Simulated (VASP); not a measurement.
# CoSi2: structure and properties in VASP, part 4 of 8

Wanted: the relaxed cell of CoSi2 and its properties. The start is a cell from a database of measured crystal structures.

VASP 6.6.1, plane waves and PAW; the level of theory is named at each step.

Still holding for the runs below: The k-mesh is coarse for a metal. A U on the itinerant d states of such a compound is hard to justify; it moves the bands at the Fermi level.

So far. Step 4 (Magnetic order: antiferromagnetic, q = (1/2, 1/2, 0)): The energy lies +4.6 meV an atom from the first pattern, a difference of sampling, since both runs hold the same state. The moments fall under 0.1 μB, and the mesh shows no gap. Step 5 (The orders side by side): All patterns lost their moments. Runs that ended non-magnetic differ by up to 5.0 meV an atom among themselves, which is the error from the unlike meshes of the cells. The session goes on with moments started at or near zero.

**6. Relaxing cell and atoms (PBE + U)**

This step: PBE, DFT+U (Co d 4 eV), zero-moment start; plane waves and PAW (Co, Si) (VASP 6.6.1).

System of this step: CoSi2. Symmetry: Fm-3m, No. 225, cubic system. Conventional cell: a = 5.365 Å, b = 5.365 Å, c = 5.365 Å, α = 90.00°, β = 90.00°, γ = 90.00°. Co has 8 Si at 2.32 Å nearest. Si has 4 Co at 2.32 Å nearest. Farther neighbours are not listed.

The start need not lie at this functional's minimum. ISIF = 3 frees volume, shape and positions, and EDIFFG sets the threshold on forces and stress at which the search stops.

INCAR

```
SYSTEM = CoSi2
PREC = Accurate
ENCUT = 400
EDIFF = 1E-06
NELM = 100
ISMEAR = 0
SIGMA = 0.05
LREAL = .FALSE.
ALGO = Normal
GGA = PE
NBANDS = 16
ISPIN = 2
MAGMOM = 0 -0 -0
LDAU = .TRUE.
LDAUTYPE = 2
LDAUL = 2 -1
LDAUU = 4 0
LDAUJ = 0 0
LDAUPRINT = 1
LASPH = .TRUE.
LMAXMIX = 4
LORBIT = 11
LWAVE = .FALSE.
LCHARG = .FALSE.
KPAR = 8
IBRION = 2
NSW = 60
ISIF = 3
EDIFFG = -0.01
```

POSCAR

```
CoSi2
1.0
    0.0000000000      2.6825000000      2.6825000000
    2.6825000000      0.0000000000      2.6825000000
    2.6825000000      2.6825000000      0.0000000000
Co Si
1 2
Direct
    0.0000000000      0.0000000000      0.0000000000
    0.2500000000      0.2500000000      0.2500000000
    0.7500000000      0.7500000000      0.7500000000
```

KPOINTS

```
Automatic mesh
0
Gamma
6 6 6
0 0 0
```

Potentials, in the order of the species: Co and Si (PBE family, release 64).

Run with:

```console
$ mpirun -np 8 vasp_std
```

What it wrote:

```text
[banner, memory and clock lines left out]
running    8 mpi-ranks, on    1 nodes
 distrk:  each k-point on    1 cores,    8 groups
 distr:  one band on    1 cores,    1 groups

 POSCAR found type information on POSCAR CoSi
 POSCAR found :  2 types and       3 ions
 [... a notice as in an earlier step ...]

 LDA part: xc-table for (Slater+PW92), standard interpolation
 POSCAR, INCAR and KPOINTS ok, starting setup
 FFT: planning ... GRIDC
 FFT: planning ... GRID_SOFT
 FFT: planning ... GRID
 WAVECAR not read
 entering main loop
       N       E                     dE             d eps       ncg     rms          rms(c)
DAV:   1     0.543153248760E+02    0.54315E+02   -0.56771E+03  1032   0.812E+02
DAV:   2    -0.140379208875E+02   -0.68353E+02   -0.61355E+02  1176   0.179E+02
DAV:   3    -0.165190466193E+02   -0.24811E+01   -0.24565E+01  1336   0.394E+01
DAV:   4    -0.165561605047E+02   -0.37114E-01   -0.37105E-01  1224   0.474E+00
DAV:   5    -0.165570781526E+02   -0.91765E-03   -0.91763E-03  1288   0.714E-01    0.125E+01
DAV:   6    -0.179059295955E+02   -0.13489E+01   -0.10733E+01  1056   0.683E+01    0.110E+01
DAV:   7    -0.158569528233E+02    0.20490E+01   -0.51067E+00  1264   0.546E+01    0.394E+00
DAV:   8    -0.158023683456E+02    0.54584E-01   -0.30650E-01  1096   0.428E+00    0.809E-01
DAV:   9    -0.157997890926E+02    0.25793E-02   -0.18682E-02  1360   0.225E+00    0.399E-01
DAV:  10    -0.158008985598E+02   -0.11095E-02   -0.36848E-03  1152   0.665E-01    0.172E-01
DAV:  11    -0.158008122428E+02    0.86317E-04   -0.33742E-04  1336   0.276E-01    0.382E-02
DAV:  12    -0.158008231344E+02   -0.10892E-04   -0.32716E-05  1096   0.511E-02    0.992E-03
DAV:  13    -0.158008226991E+02    0.43529E-06   -0.24490E-06  1280   0.169E-02
   1 F= -.15800823E+02 E0= -.15799248E+02  d E =-.158008E+02  mag=     0.0000
 curvature:   0.00 expect dE= 0.000E+00 dE for cont linesearch  0.000E+00
 trial: gam= 0.00000 g(F)=  0.525E-45 g(S)=  0.837E-01 ort = 0.000E+00 (trialstep = 0.100E+01)
 search vector abs. value=  0.837E-01
 bond charge predicted
       N       E                     dE             d eps       ncg     rms          rms(c)
DAV:   1    -0.166062801750E+02   -0.80546E+00   -0.75824E+00  1072   0.476E+01    0.918E+00
DAV:   2    -0.183778412673E+02   -0.17716E+01   -0.14054E+01  1152   0.791E+01    0.120E+01
DAV:   3    -0.157978282048E+02    0.25800E+01   -0.59905E+00  1232   0.601E+01    0.138E+00
DAV:   4    -0.158095467026E+02   -0.11718E-01   -0.28797E-01  1024   0.292E+00    0.956E-01
DAV:   5    -0.157992599127E+02    0.10287E-01   -0.15147E-02  1456   0.223E+00    0.307E-01
DAV:   6    -0.157990324849E+02    0.22743E-03   -0.26957E-03  1216   0.514E-01    0.997E-02
DAV:   7    -0.157989835128E+02    0.48972E-04   -0.18798E-04  1440   0.248E-01    0.383E-02
DAV:   8    -0.157989889485E+02   -0.54357E-05   -0.38891E-05  1168   0.521E-02    0.166E-02
DAV:   9    -0.157989893948E+02   -0.44630E-06   -0.10920E-06   784   0.120E-02
   2 F= -.15798989E+02 E0= -.15797425E+02  d E =0.183330E-02  mag=     0.0000
 trial-energy change:    0.001833  1 .order    0.003356   -0.083659    0.090372
 step:   0.4938(harm=  0.4807)  dis= 0.00000  next Energy=   -15.821663 (dE=-0.208E-01)
 bond charge predicted
       N       E                     dE             d eps       ncg     rms          rms(c)
DAV:   1    -0.160311216610E+02   -0.23213E+00   -0.20033E+00  1040   0.249E+01    0.433E+00
DAV:   2    -0.165311300157E+02   -0.50001E+00   -0.37468E+00  1232   0.428E+01    0.727E+00
DAV:   3    -0.158276800420E+02    0.70345E+00   -0.18159E+00  1152   0.276E+01    0.920E-01
DAV:   4    -0.158243524060E+02    0.33276E-02   -0.28420E-02  1040   0.124E+00    0.506E-01
DAV:   5    -0.158220869207E+02    0.22655E-02   -0.24868E-03  1392   0.950E-01    0.938E-02
DAV:   6    -0.158221013878E+02   -0.14467E-04   -0.31174E-04  1168   0.139E-01    0.470E-02
DAV:   7    -0.158221127175E+02   -0.11330E-04   -0.26326E-05  1280   0.515E-02    0.986E-03
DAV:   8    -0.158221111280E+02    0.15894E-05   -0.20037E-06   736   0.129E-02    0.570E-03
DAV:   9    -0.158221113970E+02   -0.26898E-06   -0.43650E-07   512   0.960E-03
   3 F= -.15822111E+02 E0= -.15820546E+02  d E =-.212887E-01  mag=     0.0000
 curvature:  -0.24 expect dE=-0.413E-05 dE for cont linesearch -0.413E-05
 trial: gam=-0.01413 g(F)=  0.103E-45 g(S)=  0.172E-04 ort = 0.120E-02 (trialstep = 0.899E+00)
 search vector abs. value=  0.363E-08
 reached required accuracy - stopping structural energy minimisation
```

Run time: 27 s. Hardware: 8 MPI ranks of Intel Xeon Platinum 8259CL at 2.50GHz (Skylake/Cascade Lake), shared host; peak memory 1.5 GiB; 2.8 min of CPU time.

From OUTCAR (step 6):

```text
   k-points           NKPTS =     16   k-points in BZ     NKDIM =     16   number of bands    NBANDS=     16

   NELECT =      17.0000    total number of electrons

atom =   1  type =  1  l = 2

 onsite density matrix

spin component  1

  0.7506 -0.0000  0.0000 -0.0000 -0.0000
 -0.0000  0.7506 -0.0000 -0.0000 -0.0000
  0.0000 -0.0000  0.8389 -0.0000  0.0000
 -0.0000 -0.0000 -0.0000  0.7506  0.0000
 -0.0000 -0.0000  0.0000  0.0000  0.8389

spin component  2

 occupancies and eigenvectors

  o =  0.7506  v =  0.0000  0.0000  0.0000  0.0000  0.0000  1.0000  0.0000  0.0000  0.0000  0.0000      0.0000  0.0000  0.0000  0.0000  0.0000  0.0000  0.0000  0.0000  0.0000  0.0000
  o =  0.7506  v =  0.0000  0.0000  0.0000  0.0000  0.0000  0.0000  0.9699  0.0000 -0.2437 -0.0000      0.0000  0.0000  0.0000  0.0000  0.0000  0.0000  0.0000  0.0000  0.0000  0.0000
  o =  0.7506  v =  0.0000  0.0000  0.0000  0.0000  0.0000  0.0000 -0.2437 -0.0000 -0.9699  0.0000      0.0000  0.0000  0.0000  0.0000  0.0000  0.0000  0.0000  0.0000  0.0000  0.0000
  o =  0.7506  v =  1.0000  0.0000  0.0000  0.0000  0.0000  0.0000  0.0000  0.0000  0.0000  0.0000      0.0000  0.0000  0.0000  0.0000  0.0000  0.0000  0.0000  0.0000  0.0000  0.0000
  o =  0.7506  v =  0.0000  0.4278  0.0000  0.9039 -0.0000  0.0000  0.0000  0.0000  0.0000  0.0000      0.0000  0.0000  0.0000  0.0000  0.0000  0.0000  0.0000  0.0000  0.0000  0.0000
  o =  0.7506  v =  0.0000  0.9039 -0.0000 -0.4278  0.0000  0.0000  0.0000  0.0000  0.0000  0.0000      0.0000  0.0000  0.0000  0.0000  0.0000  0.0000  0.0000  0.0000  0.0000  0.0000
  o =  0.8389  v =  0.0000 -0.0000 -0.1453  0.0000  0.9894  0.0000  0.0000  0.0000  0.0000  0.0000      0.0000  0.0000  0.0000  0.0000  0.0000  0.0000  0.0000  0.0000  0.0000  0.0000
  o =  0.8389  v =  0.0000 -0.0000 -0.9894  0.0000 -0.1453  0.0000  0.0000  0.0000  0.0000  0.0000      0.0000  0.0000  0.0000  0.0000  0.0000  0.0000  0.0000  0.0000  0.0000  0.0000
  o =  0.8389  v =  0.0000  0.0000  0.0000  0.0000  0.0000  0.0000  0.0000 -0.9569  0.0000  0.2903      0.0000  0.0000  0.0000  0.0000  0.0000  0.0000  0.0000  0.0000  0.0000  0.0000
  o =  0.8389  v =  0.0000  0.0000  0.0000  0.0000  0.0000  0.0000 -0.0000  0.2903  0.0000  0.9569      0.0000  0.0000  0.0000  0.0000  0.0000  0.0000  0.0000  0.0000  0.0000  0.0000

 E-fermi :  10.4172

 spin component 1
 k-point     1 :       0.0000    0.0000    0.0000
  band No.  band energies     occupation
    ...
      2       5.9842      1.00000
      3       5.9842      1.00000
      4       5.9842      1.00000
      5       7.8586      1.00000
      6       7.8586      1.00000
      7      11.3912      0.00000
      8      13.8052      0.00000
      9      13.8052      0.00000
     10      13.8052      0.00000
     11      13.9773      0.00000
    ...

 k-point     2 :       0.1667    0.0000    0.0000
  band No.  band energies     occupation
    ...
      2       5.1060      1.00000
      3       6.1308      1.00000
      4       6.1308      1.00000
      5       7.7749      1.00000
      6       7.7749      1.00000
      7      10.5227      0.00142
      8      12.3874      0.00000
      9      12.3874      0.00000
     10      12.3905      0.00000
     11      14.7597      0.00000
    ...

  Total       -0.0188735     -0.0188735     -0.0188735     -0.0000000      0.0000000      0.0000000
  in kB       -0.8083706     -0.8083706     -0.8083706     -0.0000000      0.0000000      0.0000000
  external PRESSURE =      -0.8083706 kB  Pullay stress =       0.0000000 kB

 POSITION                                       TOTAL-FORCE (eV/Angst)
 -----------------------------------------------------------------------------------
     -0.00000      0.00000      0.00000        -0.000000      0.000000     -0.000000
      1.32722      1.32722      1.32722         0.000000      0.000000      0.000000
      3.98167      3.98167      3.98167        -0.000000     -0.000000     -0.000000
 -----------------------------------------------------------------------------------
    total drift:                               -0.000000     -0.000000      0.000000

  FREE ENERGIE OF THE ION-ELECTRON SYSTEM (eV)
  ---------------------------------------------------
  free  energy   TOTEN  =       -15.8221113970 eV

  energy  without entropy=      -15.8189803761  energy(sigma->0) =      -15.82054589

 reached required accuracy - stopping structural energy minimisation

 magnetization (x)
# of ion       s       p       d       tot
------------------------------------------
    1       -0.000   0.000   0.000   0.000
    2        0.000   0.000   0.000   0.000
    3        0.000   0.000   0.000   0.000
--------------------------------------------------
tot          0.000   0.000   0.000   0.000

[... 5 parts as in an earlier step ...]

[... 11 further parts left out ...]
```

CONTCAR:

```
CoSi2
   1.00000000000000
    -0.0000000000000000    2.6544471678638288    2.6544471678638288
     2.6544471678638288    0.0000000000000000    2.6544471678638288
     2.6544471678638288    2.6544471678638288    0.0000000000000000
  Co              Si
     1     2
Direct
     0.0000000000000000    0.0000000000000000    0.0000000000000000
     0.2500000000000000    0.2500000000000000    0.2500000000000000
     0.7500000000000000    0.7500000000000000    0.7500000000000000
```

This run allows spin, but its moments start at zero, where symmetry between the spins tends to hold them, although Co can carry a moment. Its electron count is odd, so without a moment it is a metal by construction. The run keeps the 48 symmetry operations of its start, so it cannot find a distortion of lower symmetry.

The steps of the relaxation:

```tsv
step	energy less that of the first step (eV)	largest force (eV/Å)	pressure (GPa)	volume (Å³)
1	0.0000	0.0000	-5.47	38.61
2	0.0018	0.0000	6.30	36.20
3	-0.0213	0.0000	-0.08	37.41
```

```tsv
conventional cell, symmetrised	before	after	change
a (Å)	5.365	5.309	-1.0 %
b (Å)	5.365	5.309	-1.0 %
c (Å)	5.365	5.309	-1.0 %
volume (Å³/atom)	12.87	12.47	-3.1 %
```

Final coordinates:

```xyz
3
Lattice="0.0000 2.6544 2.6544 2.6544 0.0000 2.6544 2.6544 2.6544 0.0000" Properties=species:S:1:pos:R:3 pbc="T T T"
Co    0.0000    0.0000    0.0000
Si    1.3272    1.3272    1.3272
Si    3.9817    3.9817    3.9817
```

This step gave:

```yaml
electrons: 17
bands: 16
irreducible_k_points: 16
symmetry_operations: 48
free_energy_toten: -15.82 eV
energy_at_zero_smearing: -15.82 eV
fermi_energy: 10.42 eV
pressure: -0.08084 GPa
scf_cycles_over_all_ionic_steps: 31
```

It ends with forces that vanish by symmetry and a pressure of -0.08 GPa.

**7. Second relaxation**

The basis stayed that of the start cell while the cell moved. A rerun from the cell reached resets it; the error of the finite cutoff stays.

INCAR is that of step 6.

POSCAR

```
CoSi2
1.0
    0.0000000000      2.6544471679      2.6544471679
    2.6544471679      0.0000000000      2.6544471679
    2.6544471679      2.6544471679      0.0000000000
Co Si
1 2
Direct
    0.0000000000      0.0000000000      0.0000000000
    0.2500000000      0.2500000000      0.2500000000
    0.7500000000      0.7500000000      0.7500000000
```

KPOINTS is that of step 6.

Run with:

```console
$ mpirun -np 8 vasp_std
```

What it wrote:

```text
[... set-up lines as in an earlier step ...]
 entering main loop
       N       E                     dE             d eps       ncg     rms          rms(c)
DAV:   1     0.557866326787E+02    0.55787E+02   -0.56465E+03  1056   0.819E+02
DAV:   2    -0.140260569341E+02   -0.69813E+02   -0.62595E+02  1144   0.182E+02
DAV:   3    -0.165447819235E+02   -0.25187E+01   -0.24861E+01  1352   0.400E+01
DAV:   4    -0.165847515157E+02   -0.39970E-01   -0.39962E-01  1160   0.483E+00
DAV:   5    -0.165859059070E+02   -0.11544E-02   -0.11544E-02  1344   0.855E-01    0.131E+01
DAV:   6    -0.178038245558E+02   -0.12179E+01   -0.10362E+01  1088   0.678E+01    0.107E+01
DAV:   7    -0.158838392782E+02    0.19200E+01   -0.50086E+00  1264   0.544E+01    0.430E+00
DAV:   8    -0.158204846755E+02    0.63355E-01   -0.29810E-01  1176   0.473E+00    0.754E-01
DAV:   9    -0.158184566893E+02    0.20280E-02   -0.16173E-02  1408   0.202E+00    0.399E-01
DAV:  10    -0.158194045911E+02   -0.94790E-03   -0.29871E-03  1144   0.591E-01    0.162E-01
DAV:  11    -0.158193500190E+02    0.54572E-04   -0.24483E-04  1336   0.229E-01    0.395E-02
DAV:  12    -0.158193581042E+02   -0.80853E-05   -0.17529E-05  1096   0.357E-02    0.123E-02
DAV:  13    -0.158193579430E+02    0.16121E-06   -0.32379E-06  1208   0.160E-02
   1 F= -.15819358E+02 E0= -.15817793E+02  d E =-.158194E+02  mag=     0.0000
 curvature:   0.00 expect dE= 0.000E+00 dE for cont linesearch  0.000E+00
 trial: gam= 0.00000 g(F)=  0.148E-45 g(S)=  0.212E-04 ort = 0.000E+00 (trialstep = 0.100E+01)
 search vector abs. value=  0.212E-04
 reached required accuracy - stopping structural energy minimisation
```

Wall time 7 s (8 MPI ranks); peak memory 1.2 GiB; 42 s of CPU time.

OUTCAR, selected parts (step 7):

```text
   ENCUT  =  400.0 eV  29.40 Ry    5.42 a.u.   6.12  6.12  6.12*2*pi/ulx,y,z

   NELECT =      17.0000    total number of electrons

atom =   1  type =  1  l = 2

 onsite density matrix

spin component  1

  0.7505 -0.0000 -0.0000 -0.0000 -0.0000
 -0.0000  0.7505  0.0000  0.0000 -0.0000
 -0.0000  0.0000  0.8389 -0.0000  0.0000
 -0.0000  0.0000 -0.0000  0.7505 -0.0000
 -0.0000 -0.0000  0.0000 -0.0000  0.8389

spin component  2

 occupancies and eigenvectors

  o =  0.7505  v =  0.0000 -0.3222  0.0000 -0.9467 -0.0000  0.0000  0.0000  0.0000  0.0000  0.0000      0.0000  0.0000  0.0000  0.0000  0.0000  0.0000  0.0000  0.0000  0.0000  0.0000
  o =  0.7505  v =  0.0000 -0.9467 -0.0000  0.3222 -0.0000  0.0000  0.0000  0.0000  0.0000  0.0000      0.0000  0.0000  0.0000  0.0000  0.0000  0.0000  0.0000  0.0000  0.0000  0.0000
  o =  0.7505  v =  1.0000  0.0000  0.0000  0.0000  0.0000  0.0000  0.0000  0.0000  0.0000  0.0000      0.0000  0.0000  0.0000  0.0000  0.0000  0.0000  0.0000  0.0000  0.0000  0.0000
  o =  0.7505  v =  0.0000  0.0000  0.0000  0.0000  0.0000  0.0000  0.3489  0.0000 -0.9372  0.0000      0.0000  0.0000  0.0000  0.0000  0.0000  0.0000  0.0000  0.0000  0.0000  0.0000
  o =  0.7505  v =  0.0000  0.0000  0.0000  0.0000  0.0000  0.0000  0.9372  0.0000  0.3489 -0.0000      0.0000  0.0000  0.0000  0.0000  0.0000  0.0000  0.0000  0.0000  0.0000  0.0000
  o =  0.7505  v =  0.0000  0.0000  0.0000  0.0000  0.0000  1.0000  0.0000  0.0000  0.0000  0.0000      0.0000  0.0000  0.0000  0.0000  0.0000  0.0000  0.0000  0.0000  0.0000  0.0000
  o =  0.8389  v =  0.0000  0.0000 -1.0000 -0.0000  0.0020  0.0000  0.0000  0.0000  0.0000  0.0000      0.0000  0.0000  0.0000  0.0000  0.0000  0.0000  0.0000  0.0000  0.0000  0.0000
  o =  0.8389  v =  0.0000 -0.0000  0.0020 -0.0000  1.0000  0.0000  0.0000  0.0000  0.0000  0.0000      0.0000  0.0000  0.0000  0.0000  0.0000  0.0000  0.0000  0.0000  0.0000  0.0000
  o =  0.8389  v =  0.0000  0.0000  0.0000  0.0000  0.0000  0.0000 -0.0000  0.9999  0.0000  0.0164      0.0000  0.0000  0.0000  0.0000  0.0000  0.0000  0.0000  0.0000  0.0000  0.0000
  o =  0.8389  v =  0.0000  0.0000  0.0000  0.0000  0.0000  0.0000 -0.0000  0.0164 -0.0000 -0.9999      0.0000  0.0000  0.0000  0.0000  0.0000  0.0000  0.0000  0.0000  0.0000  0.0000

 E-fermi :  10.4173

 spin component 1
 k-point     1 :       0.0000    0.0000    0.0000
  band No.  band energies     occupation
    ...
      2       5.9854      1.00000
      3       5.9854      1.00000
      4       5.9854      1.00000
      5       7.8595      1.00000
      6       7.8595      1.00000
      7      11.3909      0.00000
      8      13.8057      0.00000
      9      13.8057      0.00000
     10      13.8057      0.00000
     11      13.9790      0.00000
    ...

 k-point     2 :       0.1667    0.0000    0.0000
  band No.  band energies     occupation
    ...
      2       5.1063      1.00000
      3       6.1314      1.00000
      4       6.1314      1.00000
      5       7.7757      1.00000
      6       7.7757      1.00000
      7      10.5231      0.00138
      8      12.3876      0.00000
      9      12.3876      0.00000
     10      12.3903      0.00000
     11      14.7600      0.00000
    ...

  Total       -0.0209574     -0.0209574     -0.0209574     -0.0000000      0.0000000     -0.0000000
  in kB       -0.8976274     -0.8976274     -0.8976274     -0.0000000      0.0000000     -0.0000000
  external PRESSURE =      -0.8976274 kB  Pullay stress =       0.0000000 kB

 POSITION                                       TOTAL-FORCE (eV/Angst)
 -----------------------------------------------------------------------------------
      0.00000      0.00000      0.00000        -0.000000     -0.000000      0.000000
      1.32722      1.32722      1.32722         0.000000      0.000000     -0.000000
      3.98167      3.98167      3.98167        -0.000000      0.000000      0.000000
 -----------------------------------------------------------------------------------
    total drift:                               -0.000000      0.000000      0.000000

  FREE ENERGIE OF THE ION-ELECTRON SYSTEM (eV)
  ---------------------------------------------------
  free  energy   TOTEN  =       -15.8193579430 eV

  energy  without entropy=      -15.8162272530  energy(sigma->0) =      -15.81779260

 magnetization (x)
# of ion       s       p       d       tot
------------------------------------------
    1       -0.000   0.000  -0.000  -0.000
    2        0.000   0.000   0.000   0.000
    3        0.000   0.000   0.000   0.000
--------------------------------------------------
tot          0.000   0.000  -0.000  -0.000

[... 4 parts as in an earlier step ...]

[... 16 further parts left out ...]
```

CONTCAR:

```
CoSi2
   1.00000000000000
     0.0000000000000000    2.6544471678999999    2.6544471678999999
     2.6544471678999999    0.0000000000000000    2.6544471678999999
     2.6544471678999999    2.6544471678999999    0.0000000000000000
  Co              Si
     1     2
Direct
     0.0000000000000000    0.0000000000000000    0.0000000000000000
     0.2500000000000000    0.2500000000000000    0.2500000000000000
     0.7500000000000000    0.7500000000000000    0.7500000000000000
```

Little changed from the start: no atom moved by 0.005 Å and no cell edge by 0.1 %.

Numbers from this step:

```
pressure                        : -0.08976 GPa
SCF cycles over all ionic steps : 13
```

It ends with forces that vanish by symmetry and a pressure of -0.09 GPa. The volume moved by under 0.01 %: the run met its threshold at the first step.

(Part 4 of 8 ends here.)

[Lines on the potential files, build, host, timing and source positions are cut from VASP's logs without a mark.]

[Logs are printed without paths, hosts, clocks, repeated set-up lines and the standing remarks that a program may print on its own settings, such as how far it seeks lower states.]

[Hosts, paths, dates, database ids (printed as entryN), source tags and the programs' standing remarks are cut or masked in the printed files.]

[A measured line is paired with the nearest computed mode of its activity, which favours agreement.]

[In band tables of VASP the shares of atoms and orbitals are scaled to a sum of 1 inside the atoms' spheres.]
